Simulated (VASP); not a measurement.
# HfO2 (111), 5 units in VASP, part 3 of 3

Wanted: how HfO2 (111), 5 units relaxes, and what it costs to take an electron out.

VASP 6.6.1; PBE; plane waves and PAW (O, Hf).

So far. Step 2 (Relaxing the slab): The run ended after 25 ionic steps, 0.093 eV below its first step, once the forces on the free atoms met EDIFFG = -0.03. Step 3 (Potential and states of the slab): The vacuum level lies 6.87 eV above the highest filled level at the upper face; both faces agree, as the slab has next to no dipole.

### 4. The slab in a field, field -0.1

A field across the slab, with the atoms held, gives the electronic response: the dipole changes linearly with the field, and the energy has a linear term from the slab's own dipole and a quadratic one from its polarisability.

The input, INCAR:

```
SYSTEM = HfO2
PREC = Normal
ENCUT = 400
EDIFF = 1E-06
NELM = 120
ISMEAR = 0
SIGMA = 0.05
LREAL = Auto
ALGO = Fast
GGA = PE
NBANDS = 55
LASPH = .TRUE.
LORBIT = 11
LWAVE = .FALSE.
LCHARG = .FALSE.
KPAR = 4
IDIPOL = 3
LDIPOL = .TRUE.
DIPOL = 0.5 0.5 0.5
EFIELD = -0.1
LVHAR = .TRUE.
```

The input, POSCAR:

```
HfO2
1.0
    3.5921024500      0.0000000000      0.0000000000
   -1.7960512200      3.1108519700      0.0000000000
    0.0000000000      0.0000000000     31.1982271537
O Hf
10 5
Direct
    0.6666666700      0.3333333300      0.2896525620
    0.0000000000      0.0000000000      0.3378219992
    0.3333333300      0.6666666700      0.3828773857
    0.6666666700      0.3333333300      0.4295227733
    0.0000000000      0.0000000000      0.4768465815
    0.3333333300      0.6666666700      0.5231534185
    0.6666666700      0.3333333300      0.5704772267
    0.0000000000      0.0000000000      0.6171226143
    0.3333333300      0.6666666700      0.6621780008
    0.6666666700      0.3333333300      0.7103474380
    0.3333333300      0.6666666700      0.3147237085
    0.0000000000      0.0000000000      0.4063213504
    0.6666666700      0.3333333300      0.5000000000
    0.3333333300      0.6666666700      0.5936786496
    0.0000000000      0.0000000000      0.6852762915
```

The input, KPOINTS:

```
Automatic mesh
0
Gamma
12 12 1
0 0 0
```

Potentials, in the order of the species: O and Hf (PBE family, release 64).

The run is started by

```
$ mpirun -np 4 vasp_std
```

What it wrote:

```text
[... set-up lines as in an earlier step ...]
 entering main loop
       N       E                     dE             d eps       ncg     rms          rms(c)
DAV:   1     0.585502775746E+03    0.58550E+03   -0.32275E+04  2122   0.101E+03
DAV:   2    -0.105927940135E+03   -0.69143E+03   -0.66369E+03  3016   0.284E+02
DAV:   3    -0.178704106383E+03   -0.72776E+02   -0.72194E+02  2460   0.103E+02
DAV:   4    -0.180473603142E+03   -0.17695E+01   -0.17653E+01  2764   0.170E+01
DAV:   5    -0.180517616387E+03   -0.44013E-01   -0.43993E-01  2557   0.250E+00    0.510E+01
RMM:   6    -0.150341444960E+03    0.30176E+02   -0.12239E+02  2189   0.377E+01    0.280E+01
RMM:   7    -0.150838361708E+03   -0.49692E+00   -0.23144E+01  2531   0.124E+01    0.886E+00
RMM:   8    -0.150510428577E+03    0.32793E+00   -0.23737E+00  2486   0.588E+00    0.257E+00
RMM:   9    -0.150533059617E+03   -0.22631E-01   -0.66677E-01  2689   0.275E+00    0.864E-01
RMM:  10    -0.150543292273E+03   -0.10233E-01   -0.18143E-01  3006   0.119E+00    0.756E-01
RMM:  11    -0.150539095862E+03    0.41964E-02   -0.16642E-02  2594   0.454E-01    0.115E-01
RMM:  12    -0.150539367951E+03   -0.27209E-03   -0.83965E-03  2933   0.269E-01    0.146E-01
RMM:  13    -0.150539163154E+03    0.20480E-03   -0.40138E-03  2642   0.223E-01    0.684E-02
RMM:  14    -0.150539454159E+03   -0.29101E-03   -0.73539E-04  2725   0.768E-02    0.448E-02
RMM:  15    -0.150540202096E+03   -0.74794E-03   -0.47257E-04  2663   0.590E-02    0.243E-02
RMM:  16    -0.150540682880E+03   -0.48078E-03   -0.15804E-04  2850   0.300E-02    0.180E-02
RMM:  17    -0.150540927371E+03   -0.24449E-03   -0.57994E-05  2644   0.270E-02    0.122E-02
RMM:  18    -0.150540988443E+03   -0.61073E-04   -0.14017E-05  2601   0.924E-03    0.849E-03
RMM:  19    -0.150541046817E+03   -0.58374E-04   -0.78990E-06  2559   0.100E-02    0.554E-03
RMM:  20    -0.150541062059E+03   -0.15243E-04   -0.12278E-06  1885   0.324E-03    0.548E-03
RMM:  21    -0.150541077141E+03   -0.15082E-04   -0.11019E-06  1874   0.263E-03    0.499E-03
RMM:  22    -0.150541082634E+03   -0.54926E-05   -0.42556E-07  1445   0.148E-03    0.496E-03
RMM:  23    -0.150541085265E+03   -0.26307E-05   -0.22319E-07  1338   0.126E-03    0.496E-03
RMM:  24    -0.150541085916E+03   -0.65117E-06   -0.80430E-08  1003   0.883E-04
   1 F= -.15054109E+03 E0= -.15054109E+03  d E =-.175313E-11
```

Wall time 41 s (4 MPI ranks of Intel Xeon 6975P-C (Granite Rapids), shared host); peak memory 1.2 GiB.

OUTCAR, selected parts (step 4):

```text
 Found     19 irreducible k-points:

   NELECT =      80.0000    total number of electrons

 dipolmoment           0.000000      0.000000     -0.075040 electrons x Angstroem

 E-fermi :  -1.3498

 k-point     1 :       0.0000    0.0000    0.0000
  band No.  band energies     occupation
    ...
     36      -2.3675      2.00000
     37      -2.1661      2.00000
     38      -2.1655      2.00000
     39      -1.9515      2.00000
     40      -1.9509      2.00000
     41       2.3493      0.00000
     42       2.3493      0.00000
     43       2.6798      0.00000
     44       2.6799      0.00000
     45       2.9589      0.00000
    ...

 k-point     2 :       0.0833    0.0000    0.0000
  band No.  band energies     occupation
    ...
     36      -2.3223      2.00000
     37      -2.1820      2.00000
     38      -2.1792      2.00000
     39      -1.9714      2.00000
     40      -1.9654      2.00000
     41       2.4165      0.00000
     42       2.4292      0.00000
     43       2.6941      0.00000
     44       2.7311      0.00000
     45       2.9002      0.00000
    ...

  Total      -14.7822439    -14.7822439     -6.2339447     -0.0000000      0.0000000     -0.0000000
  in kB      -67.9349048    -67.9349046    -28.6494016     -0.0000001      0.0000000     -0.0000000
  external PRESSURE =     -54.8397370 kB  Pullay stress =       0.0000000 kB

 POSITION                                       TOTAL-FORCE (eV/Angst)
 -----------------------------------------------------------------------------------
      1.79605      1.03695      9.03665        -0.000000     -0.000000     -0.067142
      0.00000      0.00000     10.53945         0.000000      0.000000     -0.033165
     -0.00000      2.07390     11.94510         0.000000      0.000000     -0.040759
      1.79605      1.03695     13.40035         0.000000      0.000000     -0.029541
      0.00000      0.00000     14.87677         0.000000      0.000000     -0.076468
     -0.00000      2.07390     16.32146         0.000000      0.000000     -0.031735
      1.79605      1.03695     17.79788        -0.000000      0.000000     -0.078699
      0.00000      0.00000     19.25313         0.000000      0.000000     -0.058113
     -0.00000      2.07390     20.65878         0.000000      0.000000     -0.073089
      1.79605      1.03695     22.16158        -0.000000      0.000000     -0.026314
     -0.00000      2.07390      9.81882        -0.000000      0.000000      0.112872
      0.00000      0.00000     12.67651         0.000000      0.000000      0.111446
      1.79605      1.03695     15.59911         0.000000      0.000000      0.108110
     -0.00000      2.07390     18.52172         0.000000      0.000000      0.106348
      0.00000      0.00000     21.37941         0.000000      0.000000      0.076247
 -----------------------------------------------------------------------------------
    total drift:                               -0.000022      0.000018     -0.000086

  FREE ENERGIE OF THE ION-ELECTRON SYSTEM (eV)
  ---------------------------------------------------
  free  energy   TOTEN  =      -150.5410859160 eV

  energy  without entropy=     -150.5410859160  energy(sigma->0) =     -150.54108592

 vacuum level on the upper side and lower side of the slab         6.172         4.346

 total charge
# of ion       s       p       d       tot
------------------------------------------
    1        1.581   3.461   0.000   5.042
    2        1.588   3.565   0.000   5.153
    3        1.588   3.563   0.000   5.151
    4        1.587   3.558   0.000   5.144
    5        1.587   3.558   0.000   5.145
    6        1.587   3.558   0.000   5.145
    7        1.587   3.558   0.000   5.144
    8        1.588   3.563   0.000   5.151
    9        1.588   3.564   0.000   5.153
   10        1.582   3.460   0.000   5.042
   11        0.458   0.671   1.882   3.011
   12        0.472   0.751   1.974   3.196
   13        0.466   0.738   1.947   3.151
   14        0.472   0.751   1.974   3.196
   15        0.457   0.671   1.880   3.009
--------------------------------------------------
tot         18.187  38.990   9.657  66.835

[... 9 parts as in an earlier step ...]

[... 5 further parts left out ...]
```

Numbers from this step:

| Quantity | Value |
| --- | --- |
| electronic cycles | 24 |
| free energy (TOTEN) | -150.5411 eV |
| Fermi energy | -1.350 eV |
| dipole moment | 0, 0, -0.07504 e·Å |
| gap on the k-mesh | 3.887 eV |
| least direct gap on the k-mesh | 3.887 eV |

The planar average of the electrostatic potential oscillates, so the rows of the table below give means over windows of 1.46 Å about each position, cut where the curve ends. Its maxima inside the range that stand out by 2 % of the span (Å: eV): 6.9: 6.32, 9.7: -6.04, 11.2: 1.89, 12.7: -6.66, 14.1: 2.21, 15.6: -6.53, 17.1: 2.27, 18.5: -6.54, 20.0: 2.06, 21.4: -5.82, 30.8: 7.52. Its minima: 0.4: 5.70, 9.3: -7.46, 10.3: -8.15, 12.2: -8.44, 13.2: -8.51, 15.1: -8.40, 16.1: -8.38, 18.0: -8.41, 19.0: -8.31, 20.9: -7.95, 21.9: -7.22.

Zero at the Fermi level. The planar average of the electrostatic potential by height; means over each step:

height (Å), planar average of the electrostatic potential (eV) and a bar from the least value:
```
     0.73       5.82 ###########################
     2.19       5.88 ###########################
     3.65       6.02 ###########################
     5.11       6.17 ###########################
     6.57       6.29 ############################
     8.03       4.48 ########################
     9.49      -6.32 ##
    10.95      -2.83 #########
    12.41      -7.20 
    13.87      -2.43 ##########
    15.33      -7.09 
    16.79      -2.36 ##########
    18.25      -7.07 
    19.71      -2.61 #########
    21.17      -6.59 #
    22.63       0.41 ################
    24.09       6.75 #############################
    25.55       6.99 #############################
    27.01       7.14 #############################
    28.47       7.29 ##############################
    29.93       7.43 ##############################
```

Force by atom:

```tsv
atom	x (eV/Å)	y (eV/Å)	z (eV/Å)	size
O1	0.000	0.000	-0.067	0.067
O2	0.000	0.000	-0.033	0.033
O3	0.000	0.000	-0.041	0.041
O4	0.000	0.000	-0.030	0.030
O5	0.000	0.000	-0.076	0.076
O6	0.000	0.000	-0.032	0.032
O7	0.000	0.000	-0.079	0.079
O8	0.000	0.000	-0.058	0.058
O9	0.000	0.000	-0.073	0.073
O10	0.000	0.000	-0.026	0.026
Hf11	0.000	0.000	0.113	0.113
Hf12	0.000	0.000	0.111	0.111
Hf13	0.000	0.000	0.108	0.108
Hf14	0.000	0.000	0.106	0.106
Hf15	0.000	0.000	0.076	0.076
```

VASP counts the dipole in electrons times Å, so a positive number points the physical dipole along −c. A positive EFIELD is likewise a physical field along −c.

Energy at zero smearing: -150.54109 eV.

### 5. The slab in a field, field 0.1

INCAR: that of step 4 with these lines changed.

```diff
@@ -19,3 +19,3 @@
 DIPOL = 0.5 0.5 0.5
-EFIELD = -0.1
+EFIELD = 0.1
 LVHAR = .TRUE.
```

POSCAR is that of step 4.

KPOINTS is that of step 4.

The run is started by

```
$ mpirun -np 4 vasp_std
```

What it wrote:

```text
[... set-up lines as in an earlier step ...]
 entering main loop
       N       E                     dE             d eps       ncg     rms          rms(c)
DAV:   1     0.582700832546E+03    0.58270E+03   -0.32306E+04  2130   0.101E+03
DAV:   2    -0.106101123539E+03   -0.68880E+03   -0.66242E+03  3032   0.284E+02
DAV:   3    -0.178722760880E+03   -0.72622E+02   -0.72068E+02  2444   0.103E+02
DAV:   4    -0.180469516525E+03   -0.17468E+01   -0.17424E+01  2692   0.170E+01
[...]
RMM:  22    -0.150541082785E+03   -0.70656E-05   -0.61358E-07  1721   0.198E-03    0.498E-03
RMM:  23    -0.150541085059E+03   -0.22744E-05   -0.20041E-07  1345   0.122E-03    0.495E-03
RMM:  24    -0.150541085996E+03   -0.93639E-06   -0.78368E-08   962   0.856E-04
   1 F= -.15054109E+03 E0= -.15054109E+03  d E =-.191314E-16
```

Run time: 47 s. Hardware: 4 MPI ranks; peak memory 1.2 GiB; 2.7 min of CPU time.

From OUTCAR (step 5):

```text
  Total      -14.7818222    -14.7818221     -6.2335433     -0.0000000      0.0000000     -0.0000000
  in kB      -67.9329665    -67.9329663    -28.6475565     -0.0000001      0.0000000     -0.0000000
  external PRESSURE =     -54.8378298 kB  Pullay stress =       0.0000000 kB

 POSITION                                       TOTAL-FORCE (eV/Angst)
 -----------------------------------------------------------------------------------
      1.79605      1.03695      9.03665         0.000000      0.000000      0.026327
      0.00000      0.00000     10.53945        -0.000000      0.000000      0.073141
     -0.00000      2.07390     11.94510        -0.000000      0.000000      0.058089
      1.79605      1.03695     13.40035        -0.000000      0.000000      0.078677
      0.00000      0.00000     14.87677        -0.000000      0.000000      0.031738
     -0.00000      2.07390     16.32146         0.000000      0.000000      0.076466
      1.79605      1.03695     17.79788         0.000000      0.000000      0.029572
      0.00000      0.00000     19.25313        -0.000000     -0.000000      0.040781
     -0.00000      2.07390     20.65878         0.000000     -0.000000      0.033106
      1.79605      1.03695     22.16158        -0.000000      0.000000      0.067120
     -0.00000      2.07390      9.81882        -0.000000      0.000000     -0.076231
      0.00000      0.00000     12.67651        -0.000000      0.000000     -0.106370
      1.79605      1.03695     15.59911        -0.000000      0.000000     -0.108104
     -0.00000      2.07390     18.52172        -0.000000      0.000000     -0.111418
      0.00000      0.00000     21.37941        -0.000000     -0.000000     -0.112893
 -----------------------------------------------------------------------------------
    total drift:                               -0.000026      0.000011      0.000047

  FREE ENERGIE OF THE ION-ELECTRON SYSTEM (eV)
  ---------------------------------------------------
  free  energy   TOTEN  =      -150.5410859957 eV

  energy  without entropy=     -150.5410859957  energy(sigma->0) =     -150.54108600

[... 2 parts as in an earlier step ...]

[... 1 further part left out ...]
[key lines of the parts left out:]
E-fermi :  -1.2939
```

Numbers from this step:

| Quantity | Value |
| --- | --- |
| Fermi energy | -1.294 eV |
| dipole moment | 0, 0, 0.07504 e·Å |

The planar average of the electrostatic potential oscillates, so the rows of the table below give means over windows of 1.46 Å about each position, cut where the curve ends. Its maxima inside the range that stand out by 2 % of the span (Å: eV): 0.4: 7.47, 9.7: -5.88, 11.2: 2.01, 12.7: -6.60, 14.1: 2.21, 15.6: -6.58, 17.1: 2.16, 18.5: -6.71, 20.0: 1.84, 21.4: -6.10, 24.3: 6.26. Its minima: 9.3: -7.28, 10.3: -8.00, 12.2: -8.37, 13.2: -8.47, 15.1: -8.44, 16.1: -8.46, 18.0: -8.57, 19.0: -8.50, 20.9: -8.21, 21.9: -7.51, 30.8: 5.64.

Zero at the Fermi level. The planar average of the electrostatic potential by height; means over each step:

```tsv
height (Å)	planar average of the electrostatic potential (eV)
0.73	7.34
2.19	7.29
3.65	7.14
5.11	6.99
6.57	6.83
8.03	4.76
9.49	-6.14
10.95	-2.71
12.41	-7.13
13.87	-2.42
15.33	-7.14
16.79	-2.46
18.25	-7.24
19.71	-2.83
21.17	-6.86
22.63	0.0694
24.09	6.21
25.55	6.16
27.01	6.02
28.47	5.87
29.93	5.73
```

Energy at zero smearing: -150.54109 eV.

### 6. Derived quantities

This step: slab, PBE; plane waves and PAW (VASP 6.6.1).

No new run; the numbers come from the runs before.

This step gave:

* polarisability per area of the slab or monolayer: 0.9670 Å
* ionisation potential at the upper face: 6.874 eV

VASP counts both for electrons: a positive EFIELD is a field along -c, and a positive dipole, in electrons times A, points along -c. Field, by row:

```tsv
EFIELD (eV/Å)	dipole along z (e Å)	energy change (eV)
-0.1	-0.07504	-0.003752
0	0	0
0.1	0.07504	-0.003752
```

The polarisability is the slope of the dipole against the field, as a volume for each unit of area.

### 7. Slab, other settings: ISYM = 1 and ENCUT = 350

This step: PBE; plane waves and PAW (O, Hf) (VASP 6.6.1).

The run is repeated with some settings moved, to see what they change.

INCAR: that of step 5 with these lines changed.

```diff
@@ -2,3 +2,3 @@
 PREC = Normal
-ENCUT = 400
+ENCUT = 350
 EDIFF = 1E-06
@@ -19,3 +19,4 @@
 DIPOL = 0.5 0.5 0.5
-EFIELD = 0.1
 LVHAR = .TRUE.
+LVACPOTAV = .TRUE.
+ISYM = 1
```

POSCAR is that of step 5.

KPOINTS is that of step 5.

The run is started by

```
$ mpirun -np 4 vasp_std
```

What it wrote:

```text
[... set-up lines as in an earlier step ...]
 entering main loop
       N       E                     dE             d eps       ncg     rms          rms(c)
DAV:   1     0.536076621502E+03    0.53608E+03   -0.30534E+04  2218   0.910E+02
DAV:   2    -0.112843284862E+03   -0.64892E+03   -0.62400E+03  2935   0.275E+02
DAV:   3    -0.178191404346E+03   -0.65348E+02   -0.64794E+02  2452   0.971E+01
DAV:   4    -0.179750835270E+03   -0.15594E+01   -0.15556E+01  2756   0.156E+01
[...]
RMM:  23    -0.150844281267E+03   -0.15169E-05   -0.15423E-07  1340   0.122E-03    0.720E-04
RMM:  24    -0.150844282712E+03   -0.14448E-05   -0.10129E-07  1208   0.111E-03    0.742E-04
RMM:  25    -0.150844283196E+03   -0.48448E-06   -0.28223E-08   843   0.781E-04
 [... a notice as in an earlier step ...]

   1 F= -.15084428E+03 E0= -.15084428E+03  d E =-.801311E-15
 [... a notice as in an earlier step ...]
```

Elapsed: 32 s, on 4 MPI ranks; peak memory 1.1 GiB; 1.8 min of CPU time.

OUTCAR, selected parts (step 7):

```text
  Total      -27.8454990    -27.8454990    -18.7359168     -0.0000000      0.0000000      0.0000000
  in kB     -127.9698355   -127.9698351    -86.1048384     -0.0000002      0.0000000      0.0000000
  external PRESSURE =    -114.0148363 kB  Pullay stress =       0.0000000 kB

 POSITION                                       TOTAL-FORCE (eV/Angst)
 -----------------------------------------------------------------------------------
      1.79605      1.03695      9.03665         0.000000     -0.000000      0.076596
      0.00000      0.00000     10.53945         0.000000     -0.000000      0.093420
     -0.00000      2.07390     11.94510         0.000000      0.000000     -0.008961
      1.79605      1.03695     13.40035        -0.000000      0.000000      0.050253
      0.00000      0.00000     14.87677        -0.000000      0.000000      0.023132
     -0.00000      2.07390     16.32146         0.000000     -0.000000     -0.023132
      1.79605      1.03695     17.79788         0.000000     -0.000000     -0.050253
      0.00000      0.00000     19.25313        -0.000000     -0.000000      0.008961
     -0.00000      2.07390     20.65878         0.000000     -0.000000     -0.093420
      1.79605      1.03695     22.16158        -0.000000     -0.000000     -0.076596
     -0.00000      2.07390      9.81882        -0.000000     -0.000000      0.000406
      0.00000      0.00000     12.67651        -0.000000      0.000000      0.006658
      1.79605      1.03695     15.59911        -0.000000     -0.000000      0.000000
     -0.00000      2.07390     18.52172         0.000000     -0.000000     -0.006658
      0.00000      0.00000     21.37941         0.000000      0.000000     -0.000406
 -----------------------------------------------------------------------------------
    total drift:                               -0.000020      0.000012      0.000007

  FREE ENERGIE OF THE ION-ELECTRON SYSTEM (eV)
  ---------------------------------------------------
  free  energy   TOTEN  =      -150.8442831962 eV

  energy  without entropy=     -150.8442831962  energy(sigma->0) =     -150.84428320

[... 1 part as in an earlier step ...]

[... 2 further parts left out ...]
[key lines of the parts left out:]
E-fermi :  -1.3664
```

Numbers from this step:

```yaml
electronic_cycles: 25
free_energy_toten: -150.8443 eV
fermi_energy: -1.366 eV
dipole_moment: 0, 0, 0 e·Å
gap_on_the_k_mesh: 3.948 eV
least_direct_gap_on_the_k_mesh: 3.948 eV
```

Settings moved on purpose: ISYM = 1 and ENCUT = 350.

Against the run that it repeats, NBANDS also differs.

Side by side:

```tsv
quantity	this run	the run it repeats	difference
energy at zero smearing (eV)	-150.84	-150.54	-0.307
free energy (TOTEN) (eV)	-150.84	-150.54	-0.307
Fermi energy (eV)	-1.3664	-1.3913	0.0249
gap on the k-mesh (eV)	3.948	3.9433	0.00470
electronic cycles	25	23	2
```

The total energy moves by -20.5 meV an atom.

### 8. All levels side by side

Times are for 4 MPI ranks of Intel Xeon 6975P-C (Granite Rapids), shared host. The series side by side:

```tsv
no.	run	electronic cycles	bands	cutoff used less the lowest (eV)	pressure (GPa)	VBM (eV)	time	memory (GiB)
1	work function of the clean slab	23	76	50	-5.484	-1.622	58 s	0.72
2	field series	24	55	50	-5.484	-1.574	41 s	1.2
3	field series	24	55	50	-5.484	-1.574	47 s	1.2
4	slab, other settings	25	55	0	-11.40	-1.628	32 s	1.1
```

### 9. What came out

```yaml
ionisation_potential_of_the_clean_slab: 6.87 eV
polarisability_per_area_of_the_slab_or_monolayer: 0.967 Å
```

The ionisation potential is 6.87 eV at both faces. The atom that ends on top (O) moved inwards by 0.04 Å, counted from the mean of all atoms. Semilocal band edges put the ionisation potential too low and the gap too small. Spin-orbit coupling is left out, which matters for the heavy elements here. The cell in the plane was kept as given and was not relaxed here. The slab has a gap, so the level below the vacuum is counted from the highest filled level.

[Lines on the potential files, build, host, timing and source positions are cut from VASP's logs without a mark.]

[Logs are printed without paths, hosts, clocks, repeated set-up lines and the standing remarks that a program may print on its own settings, such as how far it seeks lower states.]

[Hosts, paths, dates, database ids (printed as entryN), source tags and the programs' standing remarks are cut or masked in the printed files.]

[Runs that stopped without an error message from VASP are left out.]

[In band tables of VASP the shares of atoms and orbitals are scaled to a sum of 1 inside the atoms' spheres.]
